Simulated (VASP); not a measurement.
Input:

```xyz
6
Lattice="4.4836 0.0000 0.0000 0.0000 4.4836 0.0000 0.0000 0.0000 2.9808" Properties=species:S:1:pos:R:3 pbc="T T T"
Cr     0.0000     0.0000     0.0000
Cr     2.2418     2.2418     1.4904
O      1.3529     1.3529     0.0000
O      3.5947     0.8889     1.4904
O      0.8889     3.5947     1.4904
O      3.1307     3.1307     0.0000
```
Starting moments (μB, in the order of the record's atoms Cr Cr O O O O): 2.5 2.5 -0.2 -0.2 -0.2 -0.2.

The numbers are results of PBE GGA + U (Dudarev), VASP's PBE PAW potentials (set 64) (plane waves; VASP), not measurements. Settings: 520 eV cut-off, 8×8×11 Γ-centred mesh, tetrahedra with Blöchl corrections, potentials Cr_pv O, U − J: Cr 3.70 eV.

Q: Tabulate the total density of states (states/eV per cell) against energy (eV; zero at the valence-band maximum or, without a gap, the Fermi level).

A: 
```
E (eV) | DOS (states/eV)
    -9.97 |  0.00
    -9.75 |  0.00
    -9.53 |  0.00
    -9.31 |  0.00
    -9.09 |  0.00
    -8.87 |  0.00
    -8.65 |  0.00
    -8.43 |  0.00
    -8.10 |  0.00
    -7.88 |  0.00
    -7.66 |  0.00
    -7.44 |  0.00
    -7.22 |  0.00
    -7.00 |  0.12
    -6.78 | # 0.30
    -6.55 | ### 0.80
    -6.33 | ### 0.88
    -6.11 | ########## 2.64
    -5.89 | ########### 3.15
    -5.67 | ########## 2.90
    -5.45 | ################ 4.42
    -5.23 | ################### 5.24
    -5.01 | ################## 5.11
    -4.68 | ################# 4.60
    -4.46 | ################ 4.37
    -4.24 | ############## 3.95
    -4.02 | ################# 4.82
    -3.80 | ################# 4.67
    -3.58 | ##################### 5.89
    -3.35 | ############################## 8.32
    -3.13 | ####################### 6.49
    -2.91 | #################### 5.50
    -2.69 | ################### 5.23
    -2.47 | ################# 4.73
    -2.25 | ################ 4.55
    -2.03 | ###################### 5.98
    -1.81 | #################### 5.52
    -1.48 | ####################### 6.38
    -1.26 | ############ 3.40
    -1.04 | ########## 2.78
    -0.82 | ############# 3.57
    -0.60 | ########## 2.73
    -0.38 | ###### 1.69
    -0.16 | ### 0.70
     0.06 | ### 0.82
     0.28 | ##### 1.51
     0.51 | ########## 2.75
     0.73 | ########## 2.89
     0.95 | #### 1.24
     1.17 |  0.11
     1.39 |  0.00
     1.61 |  0.04
     1.94 | ## 0.67
     2.16 | ##### 1.31
     2.38 | #### 1.24
     2.60 | ######## 2.22
     2.82 | ############### 4.23
     3.04 | ################# 4.72
     3.26 | ############### 4.17
     3.48 | ################ 4.34
```
Within 2 eV below the Fermi level the largest weight inside VASP's projection spheres is O p, then Cr d.

The compound is CrO2 in the rutile structure. It was relaxed first, which changed the volume by +5 %. The run is ferromagnetic (4.0 μB per cell) and half-metallic: only the majority spin has states at the Fermi level, and the table sums both spins.
